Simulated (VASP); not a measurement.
# Si5Sn in VASP: notebook

The runs below take Si5Sn through single point, with PBE.

Program: VASP 6.6.1. These are calculated values, not measurements. Logs are shortened: lines on timing, memory, paths and dates and some standing lists are left out, and cuts for length are marked.

## 1. The cell of the first run

The cell holds a disordered packing, 18 atoms: a = 7.521 Å, b = 6.927 Å, c = 7.218 Å, α = 89.19°, β = 90.40°, γ = 91.36°.

## 2. Single point, PBE

Input file INCAR:

```
SYSTEM = Si5Sn
  PREC = Accurate
  ENCUT = 520
  EDIFF = 1E-7
  ISMEAR = -1
  SIGMA = 0.05
  LREAL = Auto
  LASPH = .True.
  NELM = 80
  ALGO = Normal
  ISIF = 2
  LWAVE = .False.
  LCHARG = .False.
  GGA = PE
  NBANDS = 66
  ISYM = 0
```

Input file KPOINTS:

```
Automatic mesh
0
Gamma
  1 1 1
  0.25 0.25 0.25
```

Input file POSCAR:

```
Si5Sn
1.0
    7.5203950000     -0.0852670000     -0.0251750000
   -0.0852670000      6.9258340000      0.0495830000
   -0.0251750000      0.0495830000      7.2173390000
Si Sn
15 3
Direct
    0.5570922520      0.3447512452      0.4968374073
    0.2916854836      0.8608652559      0.5593507386
    0.1273559059      0.7054136176      0.1900780414
    0.4234670099      0.6554664555      0.0627815582
    0.7705933195      0.1865567572      0.7366042586
    0.2651037188      0.1843302707      0.4850602609
    0.7639789395      0.7894405300      0.0211388630
    0.9459083126      0.9881549002      0.2390125443
    0.9524337309      0.9081076426      0.5581828452
    0.9718548811      0.5332061800      0.9083891563
    0.5536120140      0.7018980400      0.3820568733
    0.0027547263      0.1733183377      0.9566353620
    0.7680780550      0.6376059082      0.6638975876
    0.1712101995      0.8635742245      0.8618448733
    0.5436729719      0.9306534286      0.8014885234
    0.8776014440      0.4260082358      0.2972817059
    0.5348210180      0.0706065863      0.1873643780
    0.3140621087      0.4148850005      0.7949597865
```

Potentials or basis: VASP PAW PBE potentials, release 64 (Si, Sn_d).

Started as:

```bash
$ cat potpaw_PBE.64/Si/POTCAR potpaw_PBE.64/Sn_d/POTCAR > POTCAR
$ mpirun -np 1 vasp_std > vasp.out
```

OUTCAR:

```text
SYSTEM = Si5Sn
   PREC = Accurate
   ENCUT = 520
   EDIFF = 1E-7
   ISMEAR = -1
   LREAL = Auto
   LASPH = .True.
   NELM = 80
   ISIF = 2
   GGA = PE
   ISYM = 0

 ion  position               nearest neighbor table
   1  0.557  0.345  0.497-   6 2.44  11 2.60   5 2.60  13 2.82  16 2.86  18 2.89  17 2.95
   2  0.292  0.861  0.559-   6 2.31  14 2.37   9 2.58  15 2.61  11 2.63   3 3.12
   3  0.127  0.705  0.190-   8 2.44   4 2.45  14 2.62  10 2.63  16 2.77   7 3.05   2 3.12
   4  0.423  0.655  0.063-   3 2.45  11 2.52  18 2.68   7 2.72  14 2.80  15 2.80  17 3.12
   5  0.771  0.187  0.737-  12 2.35  15 2.47   1 2.60   9 2.73  10 3.08
   6  0.265  0.184  0.485-   2 2.31   1 2.44  18 2.78   9 3.04  17 3.09
   7  0.764  0.789  0.021-   8 2.49  15 2.49  10 2.54   4 2.72  13 2.80  17 2.91   3 3.05  11 3.10
                            16 3.31
   8  0.946  0.988  0.239-   9 2.36  12 2.43   3 2.44   7 2.49  16 3.12  17 3.18
   9  0.952  0.908  0.558-   8 2.36  13 2.42   2 2.58   5 2.73  14 2.75   6 3.04
  10  0.972  0.533  0.908-  13 2.44  12 2.53   7 2.54   3 2.63  14 2.72  18 2.85  16 2.98   5 3.08
[... 6 lines left out ...]
  15  0.544  0.931  0.801-   5 2.47   7 2.49   2 2.61   4 2.80  13 2.86  14 2.86  17 2.96
  16  0.878  0.426  0.297-   3 2.77   1 2.86  10 2.98   8 3.12  13 3.17  12 3.20  11 3.20   7 3.31
                            17 3.61
  17  0.535  0.071  0.187-  11 2.90   7 2.91   1 2.95  15 2.96   6 3.09   4 3.12   8 3.18  16 3.61

  18  0.314  0.415  0.795-   4 2.68   6 2.78  10 2.85   1 2.89  12 3.07  14 3.35

IMPORTANT INFORMATION: All symmetrisations will be switched off!
NOSYMM: (Re-)initialisation of all symmetry stuff for point group C_1.

----------------------------------------------------------------------------------------

                                     Primitive cell

  volume of cell :     375.8400

  direct lattice vectors                    reciprocal lattice vectors
     7.520395000 -0.085267000 -0.025175000     0.132991782  0.001634080  0.000452666
    -0.085267000  6.925834000  0.049583000     0.001634080  0.144414123 -0.000986423
    -0.025175000  0.049583000  7.217339000     0.000452666 -0.000986423  0.138563577

  length of vectors
     7.520920502  6.926536330  7.217553221     0.133002591  0.144426736  0.138567827

  position of ions in fractional coordinates (direct lattice)
     0.557092252  0.344751245  0.496837407
     0.291685484  0.860865256  0.559350739
     0.127355906  0.705413618  0.190078041
     0.423467010  0.655466455  0.062781558
     0.770593320  0.186556757  0.736604259
     0.265103719  0.184330271  0.485060261
[... 10 lines left out ...]
     0.534821018  0.070606586  0.187364378
     0.314062109  0.414885000  0.794959787

[... 75 lines left out ...]
   ISYM   =      0    0-nonsym 1-usesym 2-fastsym
   POTIM  = 0.5000    time-step for ionic-motion
   TEBEG  =    0.0;   TEEND  =   0.0 temperature during run
   PSTRESS=    0.0 pullay stress
   NELECT =     102.0000    total number of electrons
   NUPDOWN=      -1.0000    fix difference up-down
   EMIN   =  10.00;   EMAX   =-10.00  energy-range for DOS
   EFERMI =   0.00;   METHOD = LEGACY
   ISMEAR =    -1;   SIGMA  =   0.05  broadening in eV -4-tet -1-fermi 0-gaus
   EFERMI_NEDOS =   21; number of points for ismear=-14 and -15
   IALGO  =     38    algorithm
   IMIX   =      4    mixing-type and parameters
     AMIX     =   0.40;   BMIX     =  1.00
     AMIX_MAG =   1.60;   BMIX_MAG =  1.00
  volume/ion in A,a.u.               =      20.88       140.91
  Fermi-wavevector in a.u.,A,eV,Ry     =   1.059922  2.002962 15.285255  1.123435
  Thomas-Fermi vector in A             =   2.195285
   LORBIT       =      0    0 simple, 1 ext, 2 COOP (PROOUT), +10 PAW based schemes
   GGA     = PE    functional components
   LHFCALC =     F    Hartree Fock is set to
   AEXX    =    0.0000 exact exchange contribution
   IVDW    =     0    specifies the selected vdW correction
   LEPSILON=     F    determine dielectric tensor
   LRPA    =     F    only Hartree local field effects (RPA)
 non-spin polarized calculation
  energy-cutoff  :      520.00
  volume of cell :      375.84
 maximum number of plane-waves:     10128
 NGX is ok and might be reduce to    56
   NGX = 27   NGY = 25   NGZ = 27

 number of electron     102.0000012 magnetization

 Free energy of the ion-electron system (eV)
  ---------------------------------------------------
  ext. energy  EPLUGINS =         0.00000000
  ---------------------------------------------------
  free energy    TOTEN  =       -84.64060945 eV

  energy without entropy =      -84.60962289  energy(sigma->0) =      -84.62511617

 E-fermi :   6.7970     XC(G=0):  -9.8213

 val. band max:        6.6315488601   @ k =   0.2500   0.2500   0.2500
 cond. band min:       6.9640845015   @ k =   0.2500   0.2500   0.2500
 fundamental gap:      0.3325356414
 Fermi energy:         6.7970334713

 k-point     1 :       0.2500    0.2500    0.2500
  band No.  band energies     occupation
      1     -14.9996      2.00000
      2     -14.9855      2.00000
      3     -14.9651      2.00000
      4     -14.9399      2.00000
      5     -14.9362      2.00000
      6     -14.8223      2.00000
[... 55 lines left out ...]
     62       8.9213      0.00000
     63       9.1929      0.00000
 [bands above 63 left out]

------------------------ aborting loop because EDIFF is reached ----------------------------------------

  FORCE on cell =-STRESS in cart. coord.  units (eV):
  Direction    XX          YY          ZZ          XY          YZ          ZX
  --------------------------------------------------------------------------------------
  -------------------------------------------------------------------------------------
  Total       -8.8029262     -0.8131593     -8.3038150     12.6737325     11.1613544      5.3638247
  in kB      -37.5262031     -3.4664362    -35.3985300     54.0271554     47.5800025     22.8655755
  external PRESSURE =     -25.4637231 kB  Pullay stress =       0.0000000 kB

 VOLUME and BASIS-vectors are now :
 -----------------------------------------------------------------------------
  energy-cutoff  :      520.00
  volume of cell :      375.84
      direct lattice vectors                 reciprocal lattice vectors
     7.520395000 -0.085267000 -0.025175000     0.132991782  0.001634080  0.000452666
    -0.085267000  6.925834000  0.049583000     0.001634080  0.144414123 -0.000986423
    -0.025175000  0.049583000  7.217339000     0.000452666 -0.000986423  0.138563577

 POSITION                                       TOTAL-FORCE (eV/Angst)
 -----------------------------------------------------------------------------------
      4.14765      2.36482      3.58891        -0.097226      0.093904      0.622539
      2.10610      5.96507      4.07237         0.044964     -0.279580     -0.344707
      0.89283      4.88414      1.40363         0.558450     -0.194789     -0.358616
      3.12717      4.50666      0.47495        -0.128747      0.211462     -0.034670
      5.76071      1.26288      5.30617         0.124593     -0.556603     -0.908340
      1.96576      1.27809      3.50331        -0.007191      0.050363     -0.757599
[... 10 lines left out ...]
      4.01133      0.45270      1.34231        -0.418322      0.633812     -0.059212
      2.30648      2.88606      5.75016        -0.114691     -0.149725      0.003449
 -----------------------------------------------------------------------------------
    total drift:                                0.006203     -0.002561     -0.010821

  FREE ENERGIE OF THE ION-ELECTRON SYSTEM (eV)
  ---------------------------------------------------
  free  energy   TOTEN  =       -84.6406094528 eV

  energy  without entropy=      -84.6096228947  energy(sigma->0) =      -84.62511617
```

OSZICAR:

```text
N       E                     dE             d eps       ncg     rms          rms(c)
DAV:   1     0.760381445570E+03    0.76038E+03   -0.41754E+04   132   0.160E+03
DAV:   2     0.417611314535E+02   -0.71862E+03   -0.69064E+03   132   0.375E+02
DAV:   3    -0.766072878496E+02   -0.11837E+03   -0.11159E+03   150   0.148E+02
DAV:   4    -0.858702496950E+02   -0.92630E+01   -0.88881E+01   160   0.385E+01
DAV:   5    -0.863616008455E+02   -0.49135E+00   -0.48578E+00   200   0.854E+00    0.107E+01
DAV:   6    -0.848093883743E+02    0.15522E+01   -0.29611E+00   160   0.723E+00    0.601E+00
DAV:   7    -0.846538256750E+02    0.15556E+00   -0.16702E+00   176   0.384E+00    0.195E+00
DAV:   8    -0.846413973217E+02    0.12428E-01   -0.18721E-01   168   0.184E+00    0.878E-01
DAV:   9    -0.846403962588E+02    0.10011E-02   -0.21111E-02   152   0.579E-01    0.298E-01
DAV:  10    -0.846404866631E+02   -0.90404E-04   -0.22433E-03   200   0.198E-01    0.169E-01
DAV:  11    -0.846406000897E+02   -0.11343E-03   -0.39467E-04   168   0.733E-02    0.345E-02
DAV:  12    -0.846406031826E+02   -0.30929E-05   -0.93896E-05   160   0.368E-02    0.218E-02
DAV:  13    -0.846406091989E+02   -0.60163E-05   -0.16482E-05   152   0.161E-02    0.567E-03
DAV:  14    -0.846406094657E+02   -0.26674E-06   -0.19617E-06   160   0.550E-03    0.276E-03
DAV:  15    -0.846406094528E+02    0.12893E-07   -0.36114E-07   128   0.265E-03
   1 F= -.84640609E+02 E0= -.84625116E+02  d E =-.309866E-01
```

stdout:

```text
POSCAR found type information on POSCAR SiSn
 POSCAR found :  2 types and      18 ions
 scaLAPACK will be used
 LDA part: xc-table for (Slater+PW92), standard interpolation
 POSCAR, INCAR and KPOINTS ok, starting setup
 FFT: planning ... GRIDC
 FFT: planning ... GRID_SOFT
 FFT: planning ... GRID
 WAVECAR not read
 entering main loop
```

It took 1.8 min on 1 thread of Intel Xeon 8259CL, shared host; peak memory 0.35 GiB.

What came out:

```
Free energy   : -84.6406 eV
Pressure      : -2.5 GPa
Largest force : 1.274 eV/Å
```

Forces in eV/Å, atoms in the order of the input:
```
Si  -0.097  0.094  0.623
Si   0.045 -0.280 -0.345
Si   0.558 -0.195 -0.359
Si  -0.129  0.211 -0.035
Si   0.125 -0.557 -0.908
Si  -0.007  0.050 -0.758
Si  -0.070  0.230  0.279
Si   0.199 -0.171 -0.221
Si   0.098  1.211  0.386
Si   0.390 -0.168  0.263
Si   0.098 -0.246  0.806
Si   0.449 -0.078 -0.070
Si  -0.589  0.027 -0.590
Si  -0.310 -0.051  0.400
Si  -0.267 -0.281  0.529
Sn   0.040 -0.283  0.055
Sn  -0.418  0.634 -0.059
Sn  -0.115 -0.150  0.003
```

Caveat: the k points lie up to 0.91 Å⁻¹ apart, too coarse for converged energies, forces and pressures; the atoms stand as in a frame of molecular dynamics; spin-orbit coupling is left out, which moves the levels of the heavy elements.

## 3. Single point, PBE

Input file INCAR:

```
SYSTEM = Si5Sn
ALGO     = Normal         ! electronic algorithm
EDIFF    = 1E-6           ! SCF threshold, eV
ENCUT    = 520            ! plane-wave cutoff, eV
GGA      = PE             ! functional
ISIF     = 2              ! what is computed and relaxed
ISMEAR   = -1             ! smearing method
ISYM     = 0            
LASPH    = .TRUE.         ! aspherical terms in the spheres
LCHARG   = .FALSE.        ! write CHGCAR
LREAL    = Auto         
LWAVE    = .FALSE.        ! write WAVECAR
NBANDS   = 66             ! bands
NELM     = 80             ! most SCF steps
PREC     = Accurate       ! precision mode
SIGMA    = 0.05           ! smearing width, eV
```

KPOINTS is that of step 2.

Input file POSCAR:

```
Si5Sn
1.0
    7.5203950000     -0.0852670000     -0.0251750000
   -0.0852670000      6.9258340000      0.0495830000
   -0.0251750000      0.0495830000      7.2173390000
Si Sn
15 3
Direct
    0.5534222535      0.3103907255      0.5185248056
    0.2952784309      0.8379190385      0.5539063767
    0.1611636956      0.7080772000      0.1893955243
    0.4329823435      0.6590153945      0.0444482891
    0.7669812302      0.1520183070      0.7232041101
    0.2622110645      0.1683131025      0.4434250206
    0.7636730271      0.7941691733      0.0319917325
    0.9463557128      0.9839254477      0.2453783215
    0.9305297870      0.9430119136      0.5854125361
    0.9630333145      0.5479567058      0.9098033259
    0.5555513697      0.6740465724      0.3925645940
    0.0204585558      0.1807408372      0.9347841872
    0.7632332256      0.6314380862      0.6372394039
    0.1610829447      0.8511163055      0.8574473727
    0.5327343860      0.9142883829      0.8300848037
    0.8913634916      0.4219346050      0.2999184731
    0.5200939777      0.0777326089      0.1884457901
    0.3223218608      0.4121616075      0.8035323329
```

Potentials or basis: VASP PAW PBE potentials, release 64 (Si, Sn_d).

Started as:

```bash
$ cat potpaw_PBE.64/Si/POTCAR potpaw_PBE.64/Sn_d/POTCAR > POTCAR
$ mpirun -np 1 vasp_std > vasp.out
```

Run time: 94 s. Hardware: 1 thread of Intel Xeon 8259CL, shared host; peak memory 0.36 GiB.

It converged, with:

```yaml
Free_energy: -84.7327 eV
Pressure: -2.0 GPa
Largest_force: 2.801 eV/Å
```

Forces in eV/Å, atoms in the order of the input:
```
Si  -0.521  0.550 -0.144
Si   0.182  0.346 -0.057
Si  -0.352  0.268  0.357
Si   0.271 -0.356  0.628
Si  -1.028  1.297  1.320
Si   0.179 -0.230  0.370
Si   0.382  0.153  0.416
Si   0.614 -0.052 -0.565
Si   1.654 -1.570 -1.626
Si  -0.036 -0.411 -0.228
Si  -0.346 -0.153  0.188
Si  -0.457 -0.038  0.482
Si   0.380  0.200  0.619
Si  -0.416  0.015 -0.226
Si  -0.200  0.105 -0.916
Sn  -0.030 -0.250 -0.097
Sn   0.076  0.600 -0.156
Sn  -0.352 -0.476 -0.364
```

Stress tensor (GPa, compression positive):
```
-2.88  3.39  1.29
 3.39  0.34  6.05
 1.29  6.05 -3.38
```

Levels at points of the mesh, in eV from the Fermi level:
| k point | band 47 | band 48 | band 49 | band 50 | band 51 | band 52 | band 53 | band 54 | band 55 | band 56 |
| --- | --- | --- | --- | --- | --- | --- | --- | --- | --- | --- |
| (0.25, 0.25, 0.25) | -1.25 | -0.98 | -0.90 | -0.54 | -0.18 | 0.18 | 0.54 | 0.75 | 0.92 | 1.09 |

Caveat: the k points lie up to 0.91 Å⁻¹ apart, too coarse for converged energies, forces and pressures; the atoms stand as in a frame of molecular dynamics; spin-orbit coupling is left out, which moves the levels of the heavy elements.

## 4. Single point, PBE

Input file INCAR:

```
  PREC = Accurate
  ENCUT = 520
  EDIFF = 1E-6
  ISMEAR = -1
  SIGMA = 0.05
  LREAL = Auto
  LASPH = T
  NELM = 100
  ALGO = Normal
  ISIF = 2
  LWAVE = F
  LCHARG = F
  GGA = PE
  ISYM = 0
  NBANDS = 66
```

KPOINTS is that of step 3.

Input file POSCAR:

```
Si5Sn
1.0
    7.5203950000     -0.0852670000     -0.0251750000
   -0.0852670000      6.9258340000      0.0495830000
   -0.0251750000      0.0495830000      7.2173390000
Si Sn
15 3
Direct
    0.5496639366      0.3183375313      0.5178245971
    0.3059950343      0.8327678791      0.5497083198
    0.1613367041      0.7164679277      0.1950217417
    0.4484143636      0.6499788283      0.0642857335
    0.7435692799      0.1556182549      0.7554952506
    0.2662196842      0.1523318723      0.4356027906
    0.7872756436      0.8024829300      0.0533665044
    0.9603394024      0.9861220779      0.2522728465
    0.9519874248      0.9256579161      0.5681189961
    0.9652139255      0.5475323568      0.9001206627
    0.5498548160      0.6458226661      0.4018290910
    0.0175499713      0.1731273119      0.9412381279
    0.7723801589      0.6441290796      0.6498085816
    0.1290479249      0.8567653924      0.8363278742
    0.5073213178      0.8994946373      0.8132469836
    0.9059704914      0.4216513441      0.3009735400
    0.5127403664      0.0842602394      0.1858379332
    0.3299851033      0.4008687167      0.8060555423
```

Started as:

```bash
$ cat potpaw_PBE.64/Si/POTCAR potpaw_PBE.64/Sn_d/POTCAR > POTCAR
$ mpirun -np 1 vasp_std > vasp.out
```

It took 74 s on 1 thread of Intel Xeon 8259CL, shared host; peak memory 0.36 GiB.

The run converged. Its results:

| Item | Value |
| --- | --- |
| Free energy | -84.9622 eV |
| Pressure | -2.3 GPa |
| Largest force | 1.270 eV/Å |

Forces in eV/Å, atoms in the order of the input:
```
Si  -0.288 -0.488  0.200
Si   0.201 -0.067  0.154
Si   0.334 -0.412 -0.249
Si  -0.159  0.048 -0.108
Si   0.478 -0.643 -0.412
Si  -0.061  0.518  0.592
Si  -0.851  0.122 -0.287
Si   0.854  0.625 -0.701
Si  -0.626  0.976  0.232
Si   0.354 -0.828  0.324
Si   0.141  0.565  0.269
Si  -0.499  0.365  0.194
Si  -0.525 -0.080 -0.220
Si   0.601 -0.384  0.491
Si   0.368 -0.159  0.230
Sn  -0.155 -0.107 -0.228
Sn   0.322  0.055 -0.744
Sn  -0.490 -0.107  0.264
```

Stress tensor (GPa, compression positive):
```
-3.88  4.47  3.64
 4.47  0.04  6.12
 3.64  6.12 -3.06
```

Levels at points of the mesh, in eV from the Fermi level:
```tsv
k point	band 48	band 49	band 50	band 51	band 52	band 53	band 54	band 55
(0.25, 0.25, 0.25)	-0.91	-0.84	-0.68	-0.14	0.14	0.47	0.67	0.94
```

Caveat: the k points lie up to 0.91 Å⁻¹ apart, too coarse for converged energies, forces and pressures; the atoms stand as in a frame of molecular dynamics; spin-orbit coupling is left out, which moves the levels of the heavy elements.

[end of part 1 of 2]
